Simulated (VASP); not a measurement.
```yaml
crystal:
  lattice:
    - [4.50601, 0.00000, 0.00000]
    - [0.00000, 4.50601, 0.00000]
    - [0.00000, 0.00000, 3.17801]
  atoms:
    - { symbol: Ir, position: [0.00000, 0.00000, 0.00000] }
    - { symbol: Ir, position: [0.50000, 0.50000, 0.50000] }
    - { symbol: O, position: [0.30863, 0.30863, 0.00000] }
    - { symbol: O, position: [0.80863, 0.19137, 0.50000] }
    - { symbol: O, position: [0.19137, 0.80863, 0.50000] }
    - { symbol: O, position: [0.69137, 0.69137, 0.00000] }
```

Calculation: r2SCAN meta-GGA, VASP's PBE PAW potentials (set 64) (plane waves; VASP). Settings: 520 eV cut-off, 8×8×11 Γ-centred mesh, tetrahedra with Blöchl corrections, potentials Ir O.

Unless said otherwise, spin-orbit coupling is left out, though it shifts the bands of the heavy elements here.

Question: Predict the energy per atom (σ→0), band gap (over mesh and band path) with the smallest direct gap where there is one.

Answer: 
```
Quantity                                                              Result
----------------------------------  ----------------------------------------
band gap (over mesh and band path)  none (metal, semimetal or under 0.01 eV)
energy per atom (σ→0)                                        -22.352 eV/atom
```

The compound is IrO2 in the rutile structure. It was relaxed first.
